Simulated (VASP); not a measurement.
Mg3Sb2 (space group P-3m1): the measured cell of entry 1539534 of the Crystallography Open Database is

```yaml
crystal:
  lattice:
    - [4.57300, 0.00000, 0.00000]
    - [-2.28650, 3.96033, 0.00000]
    - [0.00000, 0.00000, 7.22900]
  atoms:
    - { symbol: Mg, position: [0.00000, 0.00000, 0.00000] }
    - { symbol: Mg, position: [0.33333, 0.66667, 0.63000] }
    - { symbol: Mg, position: [0.66667, 0.33333, 0.37000] }
    - { symbol: Sb, position: [0.33333, 0.66667, 0.23500] }
    - { symbol: Sb, position: [0.66667, 0.33333, 0.76500] }
```

Level of theory: PBEsol GGA, VASP's PBE PAW potentials (set 64) (plane waves; VASP). Run with 400 eV cut-off, 6×6×4 Γ-centred mesh, tetrahedra with Blöchl corrections, potentials Mg Sb.

The calculation is for a static lattice at zero pressure; the measurement, whose temperature isn't given here, holds thermal and zero-point expansion. The entry's conditions were not checked, so it may have been measured under pressure.

Task: How far does the relaxed conventional cell lie from the measured one?

Result: 
```
             measured  computed  difference
-----------  --------  --------  ----------
a (Å)           4.573     4.560      -0.3 %
c (Å)           7.229     7.171      -0.8 %
V (Å³/atom)     26.18     25.83      -1.4 %
```

The structure comes from a measured Mg3Sb2 entry (P-3m1) of the Crystallography Open Database, whose conditions weren't checked. It was relaxed first. Symmetry was kept, so distortions that lower it aren't found.
